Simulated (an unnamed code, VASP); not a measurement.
# TiSe2 in two plane-wave programs, part 2 of 2

Aim: how closely do two programs agree when they are given the same cell, functional and k mesh? Of the first pair: The structure shown is the start of the unnamed-code relaxation below; VASP solves that cell, so the two are compared at the walk's first step.

VASP 6.6.1 and the unnamed code.

So far: Set-up; the unnamed code: relaxation, PBE; VASP: single point, PBE, start cell, pair 1.

## Step 3: VASP: single point, PBE, start cell, pair 1 (continued)

Level of this step: PBE, no spin polarisation; plane waves and PAW (Ti_sv, Se) (VASP).

Numbers of over 12 decimals in the logs are rounded to 6 here.

From OUTCAR (step 3):

```text
ion  position               nearest neighbor table
   1  0.000  0.000  0.312-   2 2.51   3 2.51   2 2.51   2 2.51   3 2.51   3 2.51
   2  0.333  0.667  0.366-   1 2.51   1 2.51   1 2.51
   3  0.333  0.667  0.258-   1 2.51   1 2.51   1 2.51

  LATTYP: Found a hexagonal cell.
 ALAT       =     3.2881000000
 C/A-ratio  =     9.2357543870

 Subroutine GETGRP returns: Found 12 space group operations
 (whereof  6 operations were pure point group operations)

The static configuration has the point symmetry C_3v.
 The point group associated with its full space group is D_3h.

 Found     12 irreducible k-points:

   k-points           NKPTS =     12   k-points in BZ     NKDIM =     12   number of bands    NBANDS=     18

   dimension x,y,z NGX =    24 NGY =   24 NGZ =  200
   dimension x,y,z NGXF=    48 NGYF=   48 NGZF=  400

   ENCUT  =  400.0 eV  29.40 Ry    5.42 a.u.   5.36  5.36 49.52*2*pi/ulx,y,z

   NELECT =      24.0000    total number of electrons

 k-points in reciprocal lattice and weights: Automatic mesh
   0.00000000  0.00000000  0.00000000       0.012
   0.11111111  0.00000000  0.00000000       0.074
   0.22222222 -0.00000000  0.00000000       0.074
   0.33333333  0.00000000  0.00000000       0.074
   0.44444444 -0.00000000  0.00000000       0.074
   0.11111111  0.11111111  0.00000000       0.074
   0.22222222  0.11111111  0.00000000       0.148
   0.33333333  0.11111111  0.00000000       0.148
   0.44444444  0.11111111  0.00000000       0.074
   0.22222222  0.22222222  0.00000000       0.074
   0.33333333  0.22222222  0.00000000       0.148
   0.33333333  0.33333333  0.00000000       0.025

 dipolmoment           0.000000      0.000000      0.000007 electrons x Angstroem

 average (electrostatic) potential at core
       1 -84.1292       2 -60.9214       3 -60.9214

 E-fermi :  -3.2578

 k-point     1 :       0.0000    0.0000    0.0000
  band No.  band energies     occupation
    ...
      8      -4.8215      2.00000
      9      -4.2108      2.00000
     10      -4.2108      2.00000
     11      -3.2897      1.66314
     12      -3.2897      1.66308
     13      -2.3765      0.00000
     14       0.0254      0.00000
     15       0.0254      0.00000
     16       0.2012      0.00000
     17       0.2012      0.00000
    ...

 k-point     2 :       0.1111    0.0000    0.0000
  band No.  band energies     occupation
    ...
      8      -4.9323      2.00000
      9      -4.7492      2.00000
     10      -4.1174      2.00000
     11      -3.5755      2.00000
     12      -3.5568      2.00000
     13      -2.4228      0.00000
     14      -0.3675      0.00000
     15      -0.3458      0.00000
     16      -0.0293      0.00000
     17       0.2126      0.00000
    ...

 k-point     3 :       0.2222   -0.0000    0.0000
  band No.  band energies     occupation
    ...
      8      -6.0014      2.00000
      9      -5.5066      2.00000
     10      -4.2141      2.00000
     11      -4.1047      2.00000
     12      -3.8922      2.00000
     13      -2.7338      0.00000
     14      -0.8256      0.00000
     15      -0.4695      0.00000
     16      -0.4064      0.00000
     17       0.5392      0.00000
    ...

  Total        4.7821885      4.7821881      1.5064338      0.0000000      0.0000000     -0.0000000
  in kB       26.9463061     26.9463037      8.4883367      0.0000000      0.0000000     -0.0000000
  external PRESSURE =      20.7936488 kB  Pullay stress =       0.0000000 kB

  energy-cutoff  :      400.00
  volume of cell :      284.34
      direct lattice vectors                 reciprocal lattice vectors
     3.288100000  0.000000000  0.000000000     0.304127003  0.175587815  0.000000000
    -1.644050000  2.847578000  0.000000000     0.000000000  0.351175631  0.000000000
     0.000000000  0.000000000 30.368084000     0.000000000  0.000000000  0.032929308

 POSITION                                       TOTAL-FORCE (eV/Angst)
 -----------------------------------------------------------------------------------
      0.00000      0.00000      9.47785         0.000000      0.000000      0.000000
     -0.00000      1.89838     11.11987        -0.000000     -0.000000      0.489531
     -0.00000      1.89838      7.83583         0.000000     -0.000000     -0.489531
 -----------------------------------------------------------------------------------
    total drift:                                0.000000      0.000221      0.000199

  FREE ENERGIE OF THE ION-ELECTRON SYSTEM (eV)
  ---------------------------------------------------
  free  energy   TOTEN  =       -17.5605643916 eV

  energy  without entropy=      -17.5594500657  energy(sigma->0) =      -17.56000723

 vacuum level on the upper side and lower side of the slab         2.280         2.280

 total charge
# of ion       s       p       d       tot
------------------------------------------
    1        2.186   6.181   1.952  10.318
    2        1.478   2.379   0.044   3.901
    3        1.478   2.379   0.044   3.901
--------------------------------------------------
tot          5.141  10.938   2.041  18.120

[... 3 further parts left out ...]
```

This run has no spin polarisation, so a moment on Ti, if there is one, isn't seen.

## Step 4: Comparison

Known differences besides the potentials themselves: the unnamed code cuts the interaction across the vacuum, VASP repeats the sheet with a dipole correction (LDIPOL); the data sets hold 44 valence electrons in the unnamed code (on its default PAW (the set named soft_2) files) and 24 in VASP; the cutoff is 420 eV in the unnamed code and 400 eV in VASP. Total energies have different zeros and are not compared.

Forces (eV/Å; atoms numbered as in POSCAR):

```
atom       unnamed x, y, z          VASP x, y, z
 Ti1   0.000, 0.000, 0.000   0.000, 0.000, 0.000
 Se2   0.000, 0.000, 0.456   0.000, 0.000, 0.490
 Se3  0.000, 0.000, -0.456  0.000, 0.000, -0.490
```

The forces differ by 16 meV/Å r.m.s., which is 6.8 % of the r.m.s. force of 0.231 eV/Å (both taken over all components). Where the cell holds vacuum, a pressure given here is an average over it and none of the material.

## Step 5: unnamed code: relaxation, PBE

This run makes the geometry at which the two programs are then compared.

The structure compared here is the end of the unnamed-code relaxation.

This is the run of step 2 again, met here at its other cell.

## Step 6: VASP: single point, PBE, relaxed cell, pair 2

The same cell, functional, mesh and smearing now go to VASP, with its own data sets.

Contents of INCAR:

```
SYSTEM = TiSe2
PREC = Accurate
ENCUT = 400
EDIFF = 1E-06
NELM = 120
ISMEAR = -1
SIGMA = 0.02
LREAL = .FALSE.
ALGO = Normal
GGA = PE
NBANDS = 18
LASPH = .TRUE.
LORBIT = 11
LWAVE = .FALSE.
LCHARG = .FALSE.
ISIF = 2
LDIPOL = .TRUE.
IDIPOL = 3
DIPOL = 0.5 0.5 0.312
LVHAR = .TRUE.
GGA_COMPAT = .FALSE.
EFERMI = MIDGAP
NELMDL = -8
```

Contents of POSCAR:

```
TiSe2
1.0
    3.4931553076      0.0000000000      0.0000000000
   -1.7465776538      3.0251612357      0.0000000000
    0.0000000000      0.0000000000     30.3680837948
Ti Se
1 2
Direct
    0.0000000000      0.0000000000      0.3120989803
    0.3333333333      0.6666666667      0.3654048264
    0.3333333333      0.6666666667      0.2587931342
```

Contents of KPOINTS:

```
Automatic mesh
0
Gamma
9 9 1
0 0 0
```

PAW data sets: Ti_sv and Se (PBE family, release 64).

Launch:

```
$ mpirun -np 1 vasp_std
```

The log of the run:

```text
[... set-up lines as in an earlier step ...]
 entering main loop
       N       E                     dE             d eps       ncg     rms          rms(c)
DAV:   1     0.149730843172E+03    0.14973E+03   -0.94924E+03   536   0.817E+02
DAV:   2     0.149385231883E+01   -0.14824E+03   -0.14519E+03   592   0.218E+02
DAV:   3    -0.200459480789E+02   -0.21540E+02   -0.21493E+02   786   0.768E+01
DAV:   4    -0.208718917055E+02   -0.82594E+00   -0.82360E+00   584   0.145E+01
[...]
DAV:  25    -0.178397843858E+02   -0.12095E-05   -0.21420E-08   270   0.679E-04    0.529E-04
DAV:  26    -0.178397866500E+02   -0.22642E-05   -0.10936E-07   326   0.171E-03    0.196E-04
DAV:  27    -0.178397870073E+02   -0.35730E-06   -0.71509E-09   266   0.419E-04
   1 F= -.17839787E+02 E0= -.17839787E+02  d E =-.211138E-07
```

Hardware: 1 MPI rank of AMD EPYC 9R45 (Zen 5), shared host.

Parts of OUTCAR (step 6):

```text
  Total       -0.0192617     -0.0192617     -0.0023226      0.0000000      0.0000000      0.0000000
  in kB       -0.0961659     -0.0961659     -0.0115957      0.0000000      0.0000000      0.0000000
  external PRESSURE =      -0.0679758 kB  Pullay stress =       0.0000000 kB

 POSITION                                       TOTAL-FORCE (eV/Angst)
 -----------------------------------------------------------------------------------
      0.00000      0.00000      9.47785        -0.000000      0.000000      0.000000
     -0.00000      2.01677     11.09664         0.000000      0.000000      0.026549
     -0.00000      2.01677      7.85905         0.000000      0.000000     -0.026549
 -----------------------------------------------------------------------------------
    total drift:                                0.000000     -0.000000      0.000127

  FREE ENERGIE OF THE ION-ELECTRON SYSTEM (eV)
  ---------------------------------------------------
  free  energy   TOTEN  =       -17.8397870073 eV

  energy  without entropy=      -17.8397869862  energy(sigma->0) =      -17.83978700

[... 1 part as in an earlier step ...]

[... 2 further parts left out ...]
[key lines of the parts left out:]
E-fermi :  -3.7940
```

## Step 7: Comparison

What differs besides the data sets and the points named for the pairs above, as far as they apply: the data sets hold 44 valence electrons in the unnamed code (on its default PAW (the set named soft_2) files) and 24 in VASP. Total energies have different zeros and are not compared.

Compared:

```
              quantity  unnamed  VASP  difference
gap on the k mesh (eV)   0.611  0.609      +0.002
```

The largest component of a force difference here is 25 meV/Å. A gap on the mesh is an upper bound, since the band edges may lie between its points. Where the cell holds vacuum, a pressure given here is an average over it and none of the material.

## Step 8: What came out

```
r.m.s. force difference (single point, PBE, start cell, pair 1)           : 6.8 % of the r.m.s. force
difference in gap on the k mesh (single point, PBE, relaxed cell, pair 2) : 0.0017 eV
r.m.s. force difference (single point, PBE, relaxed cell, pair 2)         : 12 meV/Å
```

The r.m.s. force difference is 6.8 % of the r.m.s. force (single point, PBE, start cell, pair 1), beyond the 3 % picked in this series as the mark of a large difference. The data sets hold unlike numbers of valence electrons (44 in the unnamed code and 24 in VASP), so part of the differences may come from the potentials. What causes the difference of the single point, PBE, start cell, pair 1 pair stays open here. Such differences can come from data sets, numerical settings and the points named under the comparisons, not from the functional's error against experiment.

[Lines on the potential files, build, host, timing and source positions are cut from VASP's logs without a mark.]

[Logs are printed without paths, hosts, clocks, repeated set-up lines and the standing remarks that a program may print on its own settings, such as how far it seeks lower states.]

[Hosts, paths, dates, database ids (printed as entryN), source tags and the programs' standing remarks are cut or masked in the printed files.]

[VASP runs that did not converge can be left out without a line of their own.]
